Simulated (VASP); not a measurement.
# SiTe2 (I-42d) in VASP: single point with PBE

Aim: the single point of SiTe2 with PBE.

Everything below comes from runs of VASP 6.6.1. Logs are shortened: lines on timing, memory, paths and dates and some standing lists are left out, and cuts for length are marked.

### 1 The cell of the first run

It takes space group I-42d (No. 122, tetragonal). Conventional cell: a = 6.015 Å, b = 6.015 Å, c = 9.675 Å, α = 90.00°, β = 90.00°, γ = 90.00°. Within 3.1 Å of Te (site symmetry 2) lie 2 Si at 2.36 Å. Si (site symmetry -4) has 4 Te at 2.36 Å within 3.1 Å.

### 2 Single point, PBE

INCAR reads:

```
  PREC = Accurate
  ENCUT = 500
  EDIFF = 1E-6
  ISMEAR = -1
  SIGMA = 0.0836
  LREAL = False
  LASPH = True
  NELM = 120
  ALGO = Normal
  ISIF = 2
  LWAVE = False
  LCHARG = False
  GGA = PE
  NBANDS = 25
  GGA_COMPAT = False
```

KPOINTS reads:

```
regular mesh
0
Gamma
  5 5 5
```

POSCAR reads:

```
SiTe2
1.0
    0.0000000000      6.0147090000      0.0000000000
    6.0147090000      0.0000000000      0.0000000000
    3.0073550000      3.0073550000     -4.8372910000
Te Si
4 2
Direct
    0.3750000000      0.3522000000      0.7500000000
    0.6478000000      0.1250000000      0.2500000000
    0.8750000000      0.8978000000      0.7500000000
    0.1022000000      0.6250000000      0.2500000000
    0.0000000000      0.0000000000      0.0000000000
    0.7500000000      0.2500000000      0.5000000000
```

Potentials or basis: VASP PAW PBE potentials, release 64 (Te, Si).

Run with:

```sh
> cat potpaw_PBE.64/Te/POTCAR potpaw_PBE.64/Si/POTCAR > POTCAR
> mpirun -np 1 vasp_std > vasp.out
```

OUTCAR:

```text
PREC = Accurate
   ENCUT = 500
   EDIFF = 1E-6
   ISMEAR = -1
   LREAL = False
   LASPH = True
   NELM = 120
   ISIF = 2
   GGA = PE

 ion  position               nearest neighbor table
   1  0.375  0.352  0.750-   5 2.36   6 2.36
   2  0.648  0.125  0.250-   5 2.36   6 2.36
   3  0.875  0.898  0.750-   6 2.36   5 2.36
   4  0.102  0.625  0.250-   6 2.36   5 2.36
   5  0.000  0.000  0.000-   1 2.36   4 2.36   2 2.36   3 2.36
   6  0.750  0.250  0.500-   4 2.36   1 2.36   3 2.36   2 2.36

  LATTYP: Found a body centered tetragonal cell.
 ALAT       =     6.0147090000
 C/A-ratio  =     1.6084871271

  Lattice vectors:

 A1 = (  -3.0073550000,   3.0073540000,   4.8372910000)
 A2 = (   3.0073540000,  -3.0073550000,   4.8372910000)
 A3 = (   3.0073550000,   3.0073550000,  -4.8372910000)

Analysis of symmetry for initial positions (statically):
=====================================================================
 Subroutine PRICEL returns:
 Original cell was already a primitive cell.

 Routine SETGRP: Setting up the symmetry group for a
 body centered tetragonal supercell.

 Subroutine GETGRP returns: Found  8 space group operations
 (whereof  4 operations were pure point group operations)
 out of a pool of 16 trial point group operations.

The static configuration has the point symmetry S_4 .
 The point group associated with its full space group is D_2d.

Analysis of symmetry for dynamics (positions and initial velocities):
=====================================================================
 Subroutine PRICEL returns:
 Original cell was already a primitive cell.

 Routine SETGRP: Setting up the symmetry group for a
 body centered tetragonal supercell.

 Subroutine GETGRP returns: Found  8 space group operations
 (whereof  4 operations were pure point group operations)
 out of a pool of 16 trial point group operations.

The dynamic configuration has the point symmetry S_4 .
 The point group associated with its full space group is D_2d.

 Subroutine INISYM returns: Found  8 space group operations
 (whereof  4 operations are pure point group operations),
 and found     1 'primitive' translations

----------------------------------------------------------------------------------------

                                     Primitive cell

  volume of cell :     174.9973

  direct lattice vectors                    reciprocal lattice vectors
     0.000000000  6.014709000  0.000000000     0.000000000  0.166259083  0.103363656
     6.014709000  0.000000000  0.000000000     0.166259083  0.000000000  0.103363656
     3.007355000  3.007355000 -4.837291000     0.000000000  0.000000000 -0.206727278

  length of vectors
     6.014709000  6.014709000  6.441098696     0.195770600  0.195770600  0.206727278

  position of ions in fractional coordinates (direct lattice)
     0.375000000  0.352200000  0.750000000
     0.647800000  0.125000000  0.250000000
     0.875000000  0.897800000  0.750000000
     0.102200000  0.625000000  0.250000000
     0.000000000  0.000000000  0.000000000
     0.750000000  0.250000000  0.500000000

  ion indices of the primitive-cell ions
   primitive index   ion index
                 1           1
                 2           2
                 3           3
                 4           4
                 5           5
                 6           6

----------------------------------------------------------------------------------------

 KPOINTS: regular mesh

Automatic generation of k-mesh.
 Grid dimensions read from file:
 generate k-points for:    5    5    5

 Generating k-lattice:

  Cartesian coordinates                     Fractional coordinates (reciprocal lattice)
     0.000000000  0.033251817  0.020672731     0.200000000  0.000000000  0.000000000
     0.033251817  0.000000000  0.020672731     0.000000000  0.200000000  0.000000000
     0.000000000  0.000000000 -0.041345456     0.000000000  0.000000000  0.200000000

  Length of vectors
     0.039154120  0.039154120  0.041345456

  Shift w.r.t. Gamma in fractional coordinates (k-lattice)
     0.000000000  0.000000000  0.000000000

 Subroutine IBZKPT returns following result:
 ===========================================

 Found     18 irreducible k-points:

 Following reciprocal coordinates:
            Coordinates               Weight
  0.000000  0.000000  0.000000      1.000000
  0.200000  0.000000  0.000000      8.000000
  0.400000  0.000000  0.000000      8.000000
  0.200000  0.200000  0.000000      8.000000
  0.400000  0.200000  0.000000     16.000000
 -0.400000  0.200000  0.000000     16.000000
[... 10 lines left out ...]
  0.000000  0.000000  0.400000      2.000000
 -0.200000  0.000000  0.400000      4.000000
   k-points           NKPTS =     18   k-points in BZ     NKDIM =     18   number of bands    NBANDS=     25
   number of dos      NEDOS =    301   number of ions     NIONS =      6
   total plane-waves  NPLWV = 110592
   dimension x,y,z NGX =    48 NGY =   48 NGZ =   48
   dimension x,y,z NGXF=    96 NGYF=   96 NGZF=   96
   ions per type =               4   2
   NGX,Y,Z   is equivalent  to a cutoff of  13.27, 13.27, 12.39 a.u.
   NGXF,Y,Z  is equivalent  to a cutoff of  26.53, 26.53, 24.78 a.u.
 SYSTEM =  unknown system
   PREC   = accura    normal or accurate (medium, high low for compatibility)
   ISTART =      0    job   : 0-new  1-cont  2-samecut
   ICHARG =      2    charge: 1-file 2-atom 10-const
   ISPIN  =      1    spin polarized calculation?
   LNONCOLLINEAR =      F non collinear calculations
   LSORBIT =      F    spin-orbit coupling
   LASPH  =      T    aspherical Exc in radial PAW
   ENCUT  =  500.0 eV  36.75 Ry    6.06 a.u.  10.97 10.97 11.74*2*pi/ulx,y,z
   NELM   =    120;   NELMIN=  2; NELMDL= -5     # of ELM steps
   EDIFF  = 0.1E-05   stopping-criterion for ELM
   LREAL  =      F    real-space projection
   EDIFFG = 0.1E-04   stopping-criterion for IOM
   NSW    =      0    number of steps for IOM
   IBRION =     -1    ionic relax: 0-MD 1-quasi-New 2-CG
   NFREE  =      0    steps in history (QN), initial steepest desc. (CG)
   ISIF   =      2    stress and relaxation
   ISYM   =      2    0-nonsym 1-usesym 2-fastsym
   POTIM  = 0.5000    time-step for ionic-motion
   TEBEG  =    0.0;   TEEND  =   0.0 temperature during run
   PSTRESS=    0.0 pullay stress
   NELECT =      32.0000    total number of electrons
   NUPDOWN=      -1.0000    fix difference up-down
   EMIN   =  10.00;   EMAX   =-10.00  energy-range for DOS
   EFERMI =   0.00;   METHOD = LEGACY
   ISMEAR =    -1;   SIGMA  =   0.08  broadening in eV -4-tet -1-fermi 0-gaus
   EFERMI_NEDOS =   21; number of points for ismear=-14 and -15
   IALGO  =     38    algorithm
   IMIX   =      4    mixing-type and parameters
     AMIX     =   0.40;   BMIX     =  1.00
     AMIX_MAG =   1.60;   BMIX_MAG =  1.00
  volume/ion in A,a.u.               =      29.17       196.82
  Fermi-wavevector in a.u.,A,eV,Ry     =   0.929211  1.755954 11.747720  0.863433
  Thomas-Fermi vector in A             =   2.055470
   LORBIT       =      0    0 simple, 1 ext, 2 COOP (PROOUT), +10 PAW based schemes
   GGA     = PE    functional components
   LHFCALC =     F    Hartree Fock is set to
   AEXX    =    0.0000 exact exchange contribution
   IVDW    =     0    specifies the selected vdW correction
   LEPSILON=     F    determine dielectric tensor
   LRPA    =     F    only Hartree local field effects (RPA)
 non-spin polarized calculation
  energy-cutoff  :      500.00
  volume of cell :      175.00
 maximum number of plane-waves:      4460
 NGX is ok and might be reduce to    48
   NGX = 21   NGY = 21   NGZ = 23

 number of electron      31.9999999 magnetization

 Free energy of the ion-electron system (eV)
  ---------------------------------------------------
  ext. energy  EPLUGINS =         0.00000000
  ---------------------------------------------------
  free energy    TOTEN  =       -22.08376292 eV

  energy without entropy =      -22.08372772  energy(sigma->0) =      -22.08374532

 E-fermi :   6.1064     XC(G=0):  -8.9659

 val. band max:        5.4494534803   @ k =   0.0000   0.0000   0.0000
 cond. band min:       6.8009062756   @ k =   0.0000   0.0000   0.4000
 fundamental gap:      1.3514527953
 Fermi energy:         6.1064187964

 k-point     1 :       0.0000    0.0000    0.0000
  band No.  band energies     occupation
      1      -8.3469      2.00000
      2      -5.6652      2.00000
      3      -5.6652      2.00000
      4      -5.1086      2.00000
      5      -3.7915      2.00000
      6       0.2187      2.00000
[... 17 lines left out ...]
     24      11.8314      0.00000
     25      11.8418      0.00000

 k-point     2 :       0.2000    0.0000    0.0000
  band No.  band energies     occupation
      1      -8.2058      2.00000
      2      -5.9847      2.00000
      3      -5.7133      2.00000
      4      -5.3012      2.00000
      5      -3.3502      2.00000
      6      -0.3903      2.00000
[... 17 lines left out ...]
     24      11.2488      0.00000
     25      11.7768      0.00000

 k-point     3 :       0.4000    0.0000    0.0000
  band No.  band energies     occupation
      1      -7.8711      2.00000
      2      -6.6087      2.00000
      3      -5.7599      2.00000
      4      -5.4586      2.00000
      5      -2.8101      2.00000
      6      -0.5507      2.00000
[... 17 lines left out ...]
     24      10.8624      0.00000
     25      11.4410      0.00000

 k-point     4 :       0.2000    0.2000    0.0000
  band No.  band energies     occupation
      1      -7.9934      2.00000
      2      -6.3401      2.00000
      3      -5.7848      2.00000
      4      -5.4946      2.00000
      5      -2.8603      2.00000
      6      -0.7515      2.00000
[... 17 lines left out ...]
     24      11.2754      0.00000
     25      11.9372      0.00000

 k-point     5 :       0.4000    0.2000    0.0000
  band No.  band energies     occupation
      1      -7.6724      2.00000
      2      -6.8128      2.00000
      3      -5.8307      2.00000
      4      -5.5773      2.00000
      5      -2.4795      2.00000
      6      -0.9795      2.00000
[... 17 lines left out ...]
     24      10.5213      0.00000
     25      11.4874      0.00000

 k-point     6 :      -0.4000    0.2000    0.0000
  band No.  band energies     occupation
      1      -7.8493      2.00000
      2      -6.5808      2.00000
      3      -5.8195      2.00000
      4      -5.4643      2.00000
      5      -2.7463      2.00000
      6      -1.0067      2.00000
[... 17 lines left out ...]
     24      10.8682      0.00000
     25      11.6055      0.00000
[... 225 lines left out ...]
 k-point    15 :      -0.2000   -0.4000    0.2000
  band No.  band energies     occupation
      1      -7.5215      2.00000
      2      -6.9623      2.00000
      3      -5.8801      2.00000
      4      -5.6514      2.00000
      5      -2.1543      2.00000
      6      -1.2544      2.00000
[... 17 lines left out ...]
     24      10.9849      0.00000
     25      11.0689      0.00000

 k-point    16 :      -0.2000   -0.2000    0.2000
  band No.  band energies     occupation
      1      -7.5560      2.00000
      2      -6.9299      2.00000
      3      -5.8248      2.00000
      4      -5.7461      2.00000
      5      -2.0266      2.00000
      6      -1.2166      2.00000
[... 17 lines left out ...]
     24      10.9611      0.00000
     25      11.0725      0.00000

 k-point    17 :       0.0000    0.0000    0.4000
  band No.  band energies     occupation
      1      -7.6553      2.00000
      2      -6.8451      2.00000
      3      -5.7635      2.00000
      4      -5.7635      2.00000
      5      -2.0787      2.00000
      6      -1.2729      2.00000
[... 17 lines left out ...]
     24      10.9107      0.00000
     25      11.3235      0.00000

 k-point    18 :      -0.2000    0.0000    0.4000
  band No.  band energies     occupation
      1      -7.3604      2.00000
      2      -7.1758      2.00000
      3      -5.8625      2.00000
      4      -5.7158      2.00000
      5      -1.8311      2.00000
      6      -1.3670      2.00000
[... 17 lines left out ...]
     24      10.7367      0.00000
     25      11.1537      0.00000

------------------------ aborting loop because EDIFF is reached ----------------------------------------

  FORCE on cell =-STRESS in cart. coord.  units (eV):
  Direction    XX          YY          ZZ          XY          YZ          ZX
  --------------------------------------------------------------------------------------
  -------------------------------------------------------------------------------------
  Total       17.4612298     17.4612298     12.3494888      0.0000000     -0.0000013     -0.0000013
  in kB      159.8652077    159.8652077    113.0649794      0.0000000     -0.0000117     -0.0000117
  external PRESSURE =     144.2651316 kB  Pullay stress =       0.0000000 kB

 VOLUME and BASIS-vectors are now :
 -----------------------------------------------------------------------------
  energy-cutoff  :      500.00
  volume of cell :      175.00
      direct lattice vectors                 reciprocal lattice vectors
     0.000000000  6.014709000  0.000000000     0.000000000  0.166259083  0.103363656
     6.014709000  0.000000000  0.000000000     0.166259083  0.000000000  0.103363656
     3.007355000  3.007355000 -4.837291000     0.000000000  0.000000000 -0.206727278

 POSITION                                       TOTAL-FORCE (eV/Angst)
 -----------------------------------------------------------------------------------
      4.37390      4.51103     -3.62797         2.564211      0.000000      0.000000
      1.50368      4.64817     -1.20932        -0.000000     -2.564211     -0.000000
      7.65552      7.51839     -3.62797        -2.564211     -0.000000      0.000000
      4.51103      1.36654     -1.20932        -0.000000      2.564211      0.000000
      0.00000      0.00000      0.00000        -0.000000      0.000000      0.000000
      3.00735      6.01471     -2.41865        -0.000000     -0.000000      0.000000
 -----------------------------------------------------------------------------------
    total drift:                               -0.000004     -0.000004      0.000002

  FREE ENERGIE OF THE ION-ELECTRON SYSTEM (eV)
  ---------------------------------------------------
  free  energy   TOTEN  =       -22.0837629153 eV

  energy  without entropy=      -22.0837277190  energy(sigma->0) =      -22.08374532
```

It took 75 s on 1 thread of Intel Xeon (Emerald Rapids), shared host; peak memory 0.34 GiB.

Results:

- Free energy: -22.0838 eV
- Pressure: 14.4 GPa
- Largest force: 2.564 eV/Å
- Band gap on the k mesh: 1.35 eV (least direct gap 1.42 eV)

Forces on the atoms (eV/Å):
```
Te   2.564  0.000  0.000
Te   0.000 -2.564  0.000
Te  -2.564  0.000  0.000
Te   0.000  2.564  0.000
Si   0.000  0.000  0.000
Si   0.000  0.000  0.000
```

Levels at points of the mesh, in eV from the valence-band top:
| k point | band 12 | band 13 | band 14 | band 15 | band 16 | band 17 | band 18 | band 19 | band 20 | band 21 |
| --- | --- | --- | --- | --- | --- | --- | --- | --- | --- | --- |
| (0.00, 0.00, 0.00) | -2.07 | -2.07 | -0.41 | -0.41 | 0.00 | 1.42 | 2.42 | 3.35 | 3.63 | 3.63 |

Caveat: the cell stands under pressure; spin-orbit coupling is left out, which moves the levels of the heavy elements; forces of over 1 eV/Å act on the atoms, so gaps and moduli don't describe the material at rest. A k mesh can miss the band edges.
